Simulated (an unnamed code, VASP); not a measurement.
## SiC2F in VASP and in the unnamed code

File INCAR:

```
PREC = Accurate ; ENCUT = 600
EDIFF = 1E-6 ; ISMEAR = 0
SIGMA = 0.1 ; LREAL = False
LASPH = True ; NELM = 60
ALGO = Normal ; ISIF = 3
LWAVE = False ; LCHARG = False
GGA = PE ; IBRION = 2
NSW = 90 ; EDIFFG = -0.04
```

The input KPOINTS:

```
Automatic mesh
0
Gamma
  6 6 6
```

Contents of POSCAR:

```
SiC2F
1.0
    4.7277855000      0.0000000000      0.0000000000
   -2.3638927500      4.0943823500      0.0000000000
    0.0000000000      0.0000000000      3.1008230100
Si C F
1 2 1
Direct
    0.0000000000      0.0000000000      0.5000000000
    0.3333333300      0.6666666700      0.5000000000
    0.6666666700      0.3333333300      0.5000000000
    0.0000000000      0.0000000000      0.0000000000
```

Input for the unnamed code:

```yaml
crystal:
  lattice:
    - [4.7277855, 0.0, 0.0]
    - [-2.36389275, 4.09438235, 0.0]
    - [0.0, 0.0, 3.10082301]
  atoms:
    - { symbol: Si, position: [0.0, 0.0, 0.5] }
    - { symbol: C, position: [0.33333333, 0.66666667, 0.5] }
    - { symbol: C, position: [0.66666667, 0.33333333, 0.5] }
    - { symbol: F, position: [0.0, 0.0, 0.0] }
basis:
  ecutwfc: 420
kpoints:
  mp_grid: { grid: [6, 6, 6] }
hamiltonian:
  xc: pbe
scf:
  occupations: { method: gaussian, width: 0.1 }
  lower_state_search: "off"
output:
  forces: true
  stress: true
  eigenvalues: true
relax:
  adjacent_minimum: "off"
  f_tol: 0.04
  max_steps: 70
  cell: { stress_tol: 0.4 }
```

Alike in both runs: task relaxation of cell and atoms; functional PBE; k mesh 6 × 6 × 6; occupations gaussian, width 0.1 eV; no spin polarisation.

|  | VASP | unnamed code |
| --- | --- | --- |
| version | VASP 6.6.1 | unnamed code |
| potentials or method | VASP PAW PBE potentials, release 64 (Si, C, F) | scalar-relativistic, plane waves, PAW |
| plane-wave cutoff (eV) | 600 | 420 |
| valence electrons in the cell | 19 | 19 |

```tsv
	VASP	unnamed code	unnamed code less VASP
gap on the k mesh at the Fermi level, each at its own relaxed structure (eV)	none	none	-
relaxed volume (Å³/atom)	10.34	10.36	+0.014
relaxed cell length with the largest relative difference (Å)	3.526	3.528	+0.0019
energy change over the relaxation (meV/atom)	-1595	-1581	+14.4
```

A gap of «none» marks a metal or a gap that the smearing closes.

Caveats: the volume moved by over 15 % (VASP); an odd number of electrons without spin polarisation forces a metal; a magnetic or distorted state may lie lower.

How long it took:

- unnamed code: 42 s of wall time on 1 thread of an Arm Neoverse N1, started by `dft run input.yaml --threads 1 --pin off --max-ram 2560MiB --backend cpu --events-out ev --progress --plain --runs-dir out`.

Each time is that of a single run on a host shared with other jobs, which can slow it. The unnamed code's time covers its whole relaxation, of 13 steps. The unnamed code was a development build.
